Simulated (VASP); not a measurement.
Method: TPSS meta-GGA, VASP's PBE PAW potentials (set 64) (plane waves; VASP).

The input files of a VASP run:

**INCAR**
```
SIGMA = 0.05   # width (eV)
LMAXMIX = 4   # l cut-off of mixed one-centre charges
SYSTEM = Li2Se
LMIXTAU = T
EDIFF = 1E-7   # SCF stop (eV)
LCHARG = F
ISIF = 2
LREAL = F   # projection in real space or not
ALGO = Normal   # blocked Davidson
METAGGA = TPSS
PREC = Accurate
ENCUT = 520   # plane-wave cut-off (eV)
NELM = 100   # most electronic steps
LWAVE = F
ISMEAR = 0   # Gaussian
LASPH = T   # aspherical one-centre terms
```

### KPOINTS
```
Regular mesh
0
Gamma
 7 7 7
0 0 0
```

**POSCAR**
```
Li2Se
1.0
  0.0000000000   2.9820290171   2.9820290171
  2.9820290171   0.0000000000   2.9820290171
  2.9820290171   2.9820290171   0.0000000000
Li Se
2 1
Cartesian
  1.4910145085   1.4910145085   1.4910145085
  4.4730435256   4.4730435256   4.4730435256
  2.9820290171   5.9640580342   2.9820290171
```

POTCAR, in this order: Li_sv Se (PBE.64 set). Program: vasp_std.

What VASP printed:

### OSZICAR
```
       N       E                     dE             d eps       ncg     rms          rms(c)
DAV:   1     0.343106174267E+02    0.34311E+02   -0.56033E+03   400   0.121E+03
DAV:   2    -0.143669524211E+02   -0.48678E+02   -0.46024E+02   586   0.252E+02
DAV:   3    -0.228711221955E+02   -0.85042E+01   -0.84386E+01   720   0.808E+01
DAV:   4    -0.237237802669E+02   -0.85266E+00   -0.84978E+00   654   0.319E+01
DAV:   5    -0.238092059541E+02   -0.85426E-01   -0.85331E-01   766   0.750E+00    0.440E+00
DAV:   6    -0.198132454038E+02    0.39960E+01   -0.16219E+01   400   0.469E+01    0.168E+00
DAV:   7    -0.211074017012E+02   -0.12942E+01   -0.90480E+00   592   0.324E+01    0.305E+00
DAV:   8    -0.204301477599E+02    0.67725E+00   -0.33060E+00   594   0.154E+01    0.110E+00
DAV:   9    -0.225670469121E+02   -0.21369E+01   -0.25524E+00   710   0.114E+01    0.308E+00
DAV:  10    -0.212734555076E+02    0.12936E+01   -0.74906E+00   456   0.209E+01    0.839E-01
DAV:  11    -0.211115872035E+02    0.16187E+00   -0.50120E-01   510   0.807E+00    0.527E-01
DAV:  12    -0.209349948490E+02    0.17659E+00   -0.32149E-01   560   0.593E+00    0.972E-01
DAV:  13    -0.210223095010E+02   -0.87315E-01   -0.17208E-01   572   0.616E+00    0.103E+00
DAV:  14    -0.209662246121E+02    0.56085E-01   -0.57447E-02   524   0.310E+00    0.705E-01
DAV:  15    -0.209522501431E+02    0.13974E-01   -0.47876E-02   600   0.162E+00    0.185E-01
DAV:  16    -0.210193264423E+02   -0.67076E-01   -0.99674E-02   552   0.432E+00    0.272E-01
DAV:  17    -0.210034639972E+02    0.15862E-01   -0.84395E-03   432   0.120E+00    0.232E-01
DAV:  18    -0.210204311724E+02   -0.16967E-01   -0.11039E-02   524   0.150E+00    0.289E-01
DAV:  19    -0.210228143397E+02   -0.23832E-02   -0.12059E-03   486   0.492E-01    0.224E-01
DAV:  20    -0.210312299121E+02   -0.84156E-02   -0.36016E-03   502   0.106E+00    0.171E-01
DAV:  21    -0.210347170605E+02   -0.34871E-02   -0.10678E-03   452   0.608E-01    0.132E-01
DAV:  22    -0.210380308464E+02   -0.33138E-02   -0.16089E-03   400   0.784E-01    0.689E-02
DAV:  23    -0.210392110858E+02   -0.11802E-02   -0.41455E-03   400   0.124E+00    0.194E-02
DAV:  24    -0.210393420649E+02   -0.13098E-03   -0.26389E-04   400   0.169E-01    0.306E-02
DAV:  25    -0.210382854128E+02    0.10567E-02   -0.57148E-04   400   0.429E-01    0.662E-02
DAV:  26    -0.210390510129E+02   -0.76560E-03   -0.25900E-04   400   0.296E-01    0.389E-02
DAV:  27    -0.210392377129E+02   -0.18670E-03   -0.57822E-05   488   0.123E-01    0.258E-02
DAV:  28    -0.210391659081E+02    0.71805E-04   -0.16135E-05   406   0.681E-02    0.295E-02
DAV:  29    -0.210392539909E+02   -0.88083E-04   -0.77945E-06   412   0.515E-02    0.235E-02
DAV:  30    -0.210394312740E+02   -0.17728E-03   -0.88382E-05   400   0.175E-01    0.118E-02
DAV:  31    -0.210394427412E+02   -0.11467E-04   -0.67081E-06   702   0.245E-02    0.719E-03
DAV:  32    -0.210394573154E+02   -0.14574E-04   -0.30509E-06   402   0.329E-02    0.499E-03
DAV:  33    -0.210394711618E+02   -0.13846E-04   -0.11246E-05   400   0.631E-02    0.206E-03
DAV:  34    -0.210394714132E+02   -0.25131E-06   -0.48653E-07   466   0.987E-03    0.854E-04
DAV:  35    -0.210394713496E+02    0.63588E-07   -0.65863E-07   404   0.148E-02
   1 F= -.21039471E+02 E0= -.21039471E+02  d E =-.324873E-13
```

**OUTCAR**
```
------------------------ aborting loop because EDIFF is reached ----------------------------------------
  FORCE on cell =-STRESS in cart. coord.  units (eV):
  Direction    XX          YY          ZZ          XY          YZ          ZX
  --------------------------------------------------------------------------------------
  Total       -0.0317027     -0.0317027     -0.0317027      0.0000000     -0.0000000      0.0000000
  in kB       -0.9577271     -0.9577271     -0.9577271      0.0000000     -0.0000000      0.0000000
  external PRESSURE =      -0.9577271 kB  Pullay stress =       0.0000000 kB
  volume of cell :       53.04
      direct lattice vectors                 reciprocal lattice vectors
     0.000000000  2.982029017  2.982029017    -0.167671071  0.167671071  0.167671071
     2.982029017  0.000000000  2.982029017     0.167671071 -0.167671071  0.167671071
     2.982029017  2.982029017  0.000000000     0.167671071  0.167671071 -0.167671071
 POSITION                                       TOTAL-FORCE (eV/Angst)
 -----------------------------------------------------------------------------------
      1.49101      1.49101      1.49101         0.000000      0.000000     -0.000000
      4.47304      4.47304      4.47304        -0.000000     -0.000000      0.000000
      0.00000      0.00000      0.00000        -0.000000     -0.000000     -0.000000
 -----------------------------------------------------------------------------------
    total drift:                                0.000000     -0.000000      0.000000
  FREE ENERGIE OF THE ION-ELECTRON SYSTEM (eV)
  ---------------------------------------------------
  free  energy   TOTEN  =       -21.0394713496 eV

  energy  without entropy=      -21.0394713496  energy(sigma->0) =      -21.03947135
```
(Selected blocks of OUTCAR.)

**OUTCAR**
```
 val. band max:        0.9878844525   @ k =   0.0000   0.0000   0.0000

 cond. band min:       4.1452103397   @ k =   0.4286   0.4286   0.0000


 Fermi energy:         1.2263719952

 k-point     1 :       0.0000    0.0000    0.0000
  band No.  band energies     occupation
      1     -44.7772      2.00000
      2     -44.7494      2.00000
      3     -10.6451      2.00000
      4       0.9879      2.00000
      5       0.9879      2.00000
      6       0.9879      2.00000
      7       4.6132      0.00000
      8       6.9232      0.00000
      9       6.9232      0.00000
     10       6.9232      0.00000

 k-point     2 :       0.1429    0.0000    0.0000
  band No.  band energies     occupation
      1     -44.7752      2.00000
      2     -44.7520      2.00000
      3     -10.5756      2.00000
      4       0.1557      2.00000
      5       0.8693      2.00000
      6       0.8693      2.00000
      7       5.2244      0.00000
      8       7.2144      0.00000
      9       7.2144      0.00000
     10       7.4001      0.00000

 k-point     3 :       0.2857    0.0000    0.0000
  band No.  band energies     occupation
      1     -44.7712      2.00000
      2     -44.7561      2.00000
      3     -10.4088      2.00000
      4      -1.1285      2.00000
      5       0.6365      2.00000
      6       0.6365      2.00000
      7       5.9655      0.00000
      8       7.4497      0.00000
      9       7.4497      0.00000
     10       8.3984      0.00000

 k-point     4 :       0.4286    0.0000    0.0000
  band No.  band energies     occupation
      1     -44.7663      2.00000
      2     -44.7607      2.00000
      3     -10.2621      2.00000
      4      -1.9278      2.00000
      5       0.4753      2.00000
      6       0.4753      2.00000
      7       6.4034      0.00000
      8       7.2410      0.00000
      9       7.2410      0.00000
     10       8.9704      0.00000

 k-point     5 :       0.1429    0.1429    0.0000
...
```

The compound is Li2Se in the antifluorite structure. It was relaxed first.
